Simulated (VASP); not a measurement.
Level of theory: r2SCAN meta-GGA, VASP's PBE PAW potentials (set 64) (plane waves; VASP).

VASP ran on this input.

### INCAR
```
LASPH = .True.   ! aspherical one-centre terms
NELM = 100   ! most electronic steps
PREC = Accurate
IBRION = 2   ! conjugate gradients
EDIFFG = -0.01
LCHARG = .False.
METAGGA = R2SCAN
ENCUT = 400   ! plane-wave cut-off (eV)
LMAXMIX = 4   ! l cut-off of mixed one-centre charges
ISIF = 3
ISMEAR = 1   ! Methfessel-Paxton
EDIFF = 1E-6
LREAL = .False.   ! projection in real space or not
LMIXTAU = .True.
ALGO = Normal   ! blocked Davidson
SYSTEM = Rb
NSW = 60   ! most ionic steps
LWAVE = .False.
SIGMA = 0.1   ! width (eV)
```

POSCAR:
```
Rb
1
   -2.8500000000     2.8500000000     2.8500000000
    2.8500000000    -2.8500000000     2.8500000000
    2.8500000000     2.8500000000    -2.8500000000
Rb
1
Direct
  0.0000000000   0.0000000000   0.0000000000
```

KPOINTS:
```
Automatic
0
gamma
 8 8 8
0 0 0
```

POTCAR, in this order: Rb_sv (PBE.64 set). Program: vasp_std.

What VASP printed:

### OUTCAR
```
 ion  position               nearest neighbor table
   1  0.000  0.000  0.000-
  LATTYP: Found a body centered cubic cell.
 ALAT       =     5.7000000000
 Subroutine PRICEL returns:
 Original cell was already a primitive cell.
 Subroutine GETGRP returns: Found 48 space group operations
The static configuration has the point symmetry O_h .
The dynamic configuration has the point symmetry O_h .
 Subroutine INISYM returns: Found 48 space group operations
 Subroutine IBZKPT returns following result:
 Found     29 irreducible k-points:

 Following reciprocal coordinates:
            Coordinates               Weight
  0.000000  0.000000  0.000000      1.000000
  0.125000  0.000000  0.000000     12.000000
  0.250000  0.000000  0.000000     12.000000
  0.375000  0.000000  0.000000     12.000000
  0.500000  0.000000  0.000000      6.000000
  0.125000  0.125000  0.000000     24.000000
  0.250000  0.125000  0.000000     48.000000
  0.375000  0.125000  0.000000     48.000000
  0.250000  0.250000  0.000000     24.000000
  0.375000  0.250000  0.000000     24.000000
  0.125000  0.125000  0.125000      8.000000
  0.250000  0.125000  0.125000     24.000000
  0.375000  0.125000  0.125000     12.000000
 -0.125000  0.125000  0.125000      6.000000
  0.250000  0.250000  0.125000     24.000000
 -0.250000  0.250000  0.125000     24.000000
 -0.375000  0.375000  0.125000     24.000000
 -0.250000  0.375000  0.125000     24.000000
  0.500000  0.500000  0.125000     12.000000
 -0.375000  0.500000  0.125000     48.000000
 -0.375000 -0.375000  0.125000      8.000000
  0.250000  0.250000  0.250000      2.000000
 -0.250000  0.250000  0.250000      6.000000
 -0.375000  0.375000  0.250000     24.000000
  0.500000  0.500000  0.250000     12.000000
...
```

OSZICAR:
```
...
DAV:   2    -0.143396214644E+02   -0.43757E+02   -0.43504E+02   504   0.140E+02
DAV:   3    -0.169690805995E+02   -0.26295E+01   -0.26180E+01   696   0.381E+01
DAV:   4    -0.170186916551E+02   -0.49611E-01   -0.49501E-01   688   0.477E+00
DAV:   5    -0.170194164400E+02   -0.72478E-03   -0.72478E-03   768   0.367E-01    0.968E-01
DAV:   6    -0.145137766014E+02    0.25056E+01   -0.12356E+00   464   0.571E+00    0.787E-01
DAV:   7    -0.136037659394E+02    0.91001E+00   -0.28040E-01   480   0.530E+00    0.610E-01
DAV:   8    -0.140632360393E+02   -0.45947E+00   -0.13200E-01   464   0.411E+00    0.401E-01
DAV:   9    -0.136130376158E+02    0.45020E+00   -0.88159E-02   464   0.313E+00    0.151E-01
DAV:  10    -0.139025866298E+02   -0.28955E+00   -0.32275E-01   496   0.461E+00    0.138E-01
DAV:  11    -0.139030704351E+02   -0.48381E-03   -0.48078E-03   768   0.579E-01    0.135E-01
DAV:  12    -0.139053277274E+02   -0.22573E-02   -0.78793E-05   672   0.723E-02    0.133E-01
DAV:  13    -0.139036106747E+02    0.17171E-02   -0.21992E-05   744   0.513E-02    0.137E-01
DAV:  14    -0.139034295194E+02    0.18116E-03   -0.11505E-04   672   0.841E-02    0.171E-01
DAV:  15    -0.139055383768E+02   -0.21089E-02   -0.48152E-04   536   0.200E-01    0.139E-01
DAV:  16    -0.139064993313E+02   -0.96095E-03   -0.38004E-05   512   0.752E-02    0.130E-01
DAV:  17    -0.139216955068E+02   -0.15196E-01   -0.14299E-03   464   0.432E-01    0.300E-01
DAV:  18    -0.139227662580E+02   -0.10708E-02   -0.25530E-03   464   0.758E-01    0.422E-01
DAV:  19    -0.139263041320E+02   -0.35379E-02   -0.39479E-03   464   0.825E-01    0.420E-01
DAV:  20    -0.139155803192E+02    0.10724E-01   -0.93078E-03   464   0.152E+00    0.305E-01
DAV:  21    -0.139198325671E+02   -0.42522E-02   -0.21264E-03   464   0.600E-01    0.212E-01
DAV:  22    -0.139147897419E+02    0.50428E-02   -0.13447E-03   464   0.401E-01    0.143E-01
DAV:  23    -0.139147050439E+02    0.84698E-04   -0.60233E-04   464   0.243E-01    0.131E-01
DAV:  24    -0.139176808967E+02   -0.29759E-02   -0.13959E-03   464   0.460E-01    0.535E-02
DAV:  25    -0.139150289177E+02    0.26520E-02   -0.12251E-03   464   0.398E-01    0.289E-02
DAV:  26    -0.139126653255E+02    0.23636E-02   -0.15667E-03   488   0.403E-01    0.110E-02
DAV:  27    -0.139127717589E+02   -0.10643E-03   -0.35133E-05   712   0.436E-02    0.138E-02
DAV:  28    -0.139127402752E+02    0.31484E-04   -0.28856E-06   600   0.212E-02    0.139E-02
DAV:  29    -0.139122592591E+02    0.48102E-03   -0.39637E-04   464   0.196E-01    0.185E-02
DAV:  30    -0.139122044936E+02    0.54765E-04   -0.79376E-05   624   0.108E-01    0.208E-02
DAV:  31    -0.139120768237E+02    0.12767E-03   -0.93045E-05   464   0.101E-01    0.179E-02
DAV:  32    -0.139121811711E+02   -0.10435E-03   -0.65397E-05   464   0.123E-01    0.171E-02
DAV:  33    -0.139121410975E+02    0.40074E-04   -0.16595E-05   464   0.582E-02    0.126E-02
DAV:  34    -0.139120797389E+02    0.61359E-04   -0.64803E-05   464   0.677E-02    0.711E-03
DAV:  35    -0.139120885920E+02   -0.88531E-05   -0.52933E-06   528   0.282E-02    0.590E-03
DAV:  36    -0.139120978858E+02   -0.92938E-05   -0.11455E-05   472   0.424E-02    0.276E-03
DAV:  37    -0.139120979326E+02   -0.46871E-07   -0.18357E-06   496   0.122E-02
   1 F= -.13912098E+02 E0= -.13911731E+02  d E =-.139121E+02
       N       E                     dE             d eps       ncg     rms          rms(c)
DAV:   1    -0.139141566164E+02   -0.20587E-02   -0.51287E-02   464   0.174E+00    0.203E-01
DAV:   2    -0.139127733355E+02    0.13833E-02   -0.39284E-03   464   0.528E-01    0.102E-01
DAV:   3    -0.139119490299E+02    0.82431E-03   -0.23171E-03   464   0.540E-01    0.689E-03
DAV:   4    -0.139124031940E+02   -0.45416E-03   -0.97907E-04   464   0.419E-01    0.133E-02
DAV:   5    -0.139123467794E+02    0.56415E-04   -0.10370E-04   464   0.105E-01    0.695E-03
DAV:   6    -0.139123753464E+02   -0.28567E-04   -0.71583E-05   464   0.937E-02    0.571E-03
DAV:   7    -0.139123514537E+02    0.23893E-04   -0.10820E-04   464   0.106E-01    0.387E-03
DAV:   8    -0.139123597279E+02   -0.82742E-05   -0.21589E-05   464   0.486E-02    0.264E-03
DAV:   9    -0.139123577699E+02    0.19580E-05   -0.74415E-06   480   0.323E-02    0.964E-04
DAV:  10    -0.139123549303E+02    0.28395E-05   -0.66959E-07   536   0.860E-03    0.333E-04
DAV:  11    -0.139123552741E+02   -0.34373E-06   -0.12790E-07   432   0.390E-03
   2 F= -.13912355E+02 E0= -.13911990E+02  d E =-.257341E-03
       N       E                     dE             d eps       ncg     rms          rms(c)
DAV:   1    -0.139167472214E+02   -0.43923E-02   -0.11781E-01   464   0.264E+00    0.308E-01
DAV:   2    -0.139135475363E+02    0.31997E-02   -0.90333E-03   464   0.797E-01    0.155E-01
DAV:   3    -0.139116890614E+02    0.18585E-02   -0.52024E-03   464   0.806E-01    0.108E-02
DAV:   4    -0.139127024656E+02   -0.10134E-02   -0.22387E-03   464   0.630E-01    0.201E-02
DAV:   5    -0.139125933949E+02    0.10907E-03   -0.23466E-04   464   0.161E-01    0.102E-02
DAV:   6    -0.139126398330E+02   -0.46438E-04   -0.14960E-04   464   0.136E-01    0.846E-03
DAV:   7    -0.139126061482E+02    0.33685E-04   -0.23528E-04   464   0.157E-01    0.570E-03
DAV:   8    -0.139126206974E+02   -0.14549E-04   -0.41784E-05   464   0.677E-02    0.402E-03
DAV:   9    -0.139126199542E+02    0.74328E-06   -0.17163E-05   480   0.487E-02    0.140E-03
DAV:  10    -0.139126154011E+02    0.45531E-05   -0.15963E-06   520   0.141E-02    0.460E-04
DAV:  11    -0.139126160771E+02   -0.67598E-06   -0.22590E-07   496   0.520E-03
   3 F= -.13912616E+02 E0= -.13912254E+02  d E =-.518144E-03
       N       E                     dE             d eps       ncg     rms          rms(c)
DAV:   1    -0.139288795098E+02   -0.16264E-01   -0.46610E-01   464   0.524E+00    0.612E-01
DAV:   2    -0.139163891039E+02    0.12490E-01   -0.35893E-02   464   0.158E+00    0.308E-01
DAV:   3    -0.139099827633E+02    0.64063E-02   -0.18946E-02   464   0.149E+00    0.229E-02
DAV:   4    -0.139130318962E+02   -0.30491E-02   -0.83227E-03   464   0.120E+00    0.412E-02
DAV:   5    -0.139126152653E+02    0.41663E-03   -0.10527E-03   464   0.364E-01    0.221E-02
DAV:   6    -0.139127435075E+02   -0.12824E-03   -0.65498E-04   464   0.288E-01    0.171E-02
DAV:   7    -0.139126267459E+02    0.11676E-03   -0.11892E-03   464   0.345E-01    0.118E-02
DAV:   8    -0.139126508596E+02   -0.24114E-04   -0.10866E-04   464   0.107E-01    0.868E-03
DAV:   9    -0.139126944899E+02   -0.43630E-04   -0.10465E-04   480   0.119E-01    0.231E-03
DAV:  10    -0.139126868905E+02    0.75993E-05   -0.93872E-06   512   0.425E-02    0.652E-04
DAV:  11    -0.139126888736E+02   -0.19830E-05   -0.11800E-06   480   0.145E-02    0.511E-04
DAV:  12    -0.139126893130E+02   -0.43946E-06   -0.75356E-07   480   0.983E-03
   4 F= -.13912689E+02 E0= -.13912332E+02  d E =-.591380E-03
       N       E                     dE             d eps       ncg     rms          rms(c)
DAV:   1    -0.139151888797E+02   -0.25000E-02   -0.68763E-02   464   0.202E+00    0.236E-01
DAV:   2    -0.139132420133E+02    0.19469E-02   -0.51997E-03   464   0.607E-01    0.118E-01
DAV:   3    -0.139121758110E+02    0.10662E-02   -0.30934E-03   464   0.612E-01    0.793E-03
DAV:   4    -0.139127324884E+02   -0.55668E-03   -0.12833E-03   464   0.467E-01    0.148E-02
DAV:   5    -0.139127186879E+02    0.13801E-04   -0.13825E-04   464   0.123E-01    0.703E-03
DAV:   6    -0.139127110601E+02    0.76278E-05   -0.73971E-05   464   0.931E-02    0.620E-03
DAV:   7    -0.139127199250E+02   -0.88649E-05   -0.10785E-04   464   0.110E-01    0.429E-03
DAV:   8    -0.139127340820E+02   -0.14157E-04   -0.27934E-05   464   0.542E-02    0.297E-03
DAV:   9    -0.139127282200E+02    0.58620E-05   -0.96381E-06   480   0.349E-02    0.104E-03
DAV:  10    -0.139127309434E+02   -0.27234E-05   -0.97435E-07   520   0.106E-02    0.445E-04
DAV:  11    -0.139127304259E+02    0.51743E-06   -0.67275E-08   336   0.257E-03
   5 F= -.13912730E+02 E0= -.13912371E+02  d E =-.632493E-03
```

### OUTCAR
```
------------------------ aborting loop because EDIFF is reached ----------------------------------------
  FORCE on cell =-STRESS in cart. coord.  units (eV):
  Direction    XX          YY          ZZ          XY          YZ          ZX
  --------------------------------------------------------------------------------------
  Total        0.0007700      0.0007700      0.0007700     -0.0000000     -0.0000000     -0.0000000
  in kB        0.0129549      0.0129549      0.0129549     -0.0000000     -0.0000000     -0.0000000
  external PRESSURE =       0.0129549 kB  Pullay stress =       0.0000000 kB
  volume of cell :       95.23
      direct lattice vectors                 reciprocal lattice vectors
    -2.876736743  2.876736743  2.876736743     0.000000000  0.173808049  0.173808049
     2.876736743 -2.876736743  2.876736743     0.173808049  0.000000000  0.173808049
     2.876736743  2.876736743 -2.876736743     0.173808049  0.173808049  0.000000000
 POSITION                                       TOTAL-FORCE (eV/Angst)
 -----------------------------------------------------------------------------------
      0.00000      0.00000      0.00000         0.000000      0.000000     -0.000000
 -----------------------------------------------------------------------------------
    total drift:                                0.000000      0.000000     -0.000000
  FREE ENERGIE OF THE ION-ELECTRON SYSTEM (eV)
  ---------------------------------------------------
  free  energy   TOTEN  =       -13.9127304259 eV

  energy  without entropy=      -13.9116533681  energy(sigma->0) =      -13.91237141

 reached required accuracy - stopping structural energy minimisation
```
(Selected blocks of OUTCAR.)

### CONTCAR
```
Rb
   1.00000000000000
    -2.8767367434046940    2.8767367434046940    2.8767367434046940
     2.8767367434046940   -2.8767367434046940    2.8767367434046940
     2.8767367434046940    2.8767367434046940   -2.8767367434046940
  Rb
     1
Direct
     0.0000000000000000    0.0000000000000000    0.0000000000000000
```

File OUTCAR:
```
 val. band max:       -0.0520539481   @ k =   0.2500   0.2500   0.0000

 cond. band min:       0.0740955583   @ k =  -0.3750   0.3750   0.2500


 Fermi energy:         0.0200079825

 k-point     1 :       0.0000    0.0000    0.0000
  band No.  band energies     occupation
      1     -30.1333      2.00000
      2     -13.6264      2.00000
      3     -13.6264      2.00000
      4     -13.6264      2.00000
      5      -2.0621      2.00000
      6       4.0382      0.00000
      7       4.0382      0.00000
      8       4.0382      0.00000

 k-point     2 :       0.1250    0.0000    0.0000
  band No.  band energies     occupation
      1     -30.1328      2.00000
      2     -13.6390      2.00000
      3     -13.6305      2.00000
      4     -13.6264      2.00000
      5      -1.8749      2.00000
      6       3.6516      0.00000
      7       3.7660      0.00000
      8       4.2066      0.00000

 k-point     3 :       0.2500    0.0000    0.0000
  band No.  band energies     occupation
      1     -30.1315      2.00000
      2     -13.6689      2.00000
      3     -13.6402      2.00000
      4     -13.6265      2.00000
      5      -1.3368      2.00000
      6       2.6289      0.00000
      7       3.2965      0.00000
      8       4.7000      0.00000

 k-point     4 :       0.3750    0.0000    0.0000
  band No.  band energies     occupation
      1     -30.1302      2.00000
      2     -13.6983      2.00000
      3     -13.6499      2.00000
      4     -13.6265      2.00000
      5      -0.5191      2.00000
      6       1.5630     -0.00000
      7       2.9525      0.00000
      8       4.8109      0.00000

 k-point     5 :       0.5000    0.0000    0.0000
  band No.  band energies     occupation
      1     -30.1296      2.00000
      2     -13.7103      2.00000
      3     -13.6539      2.00000
      4     -13.6265      2.00000
      5       0.3299     -0.00011
      6       0.6558     -0.00000
      7       2.8311      0.00000
...
```

Energy and stress use the plane-wave basis of the starting cell.

The structure comes from a measured Rb entry (Im-3m) of the Crystallography Open Database, whose conditions weren't checked. This run relaxes it. Symmetry was kept, so distortions that lower it aren't found.
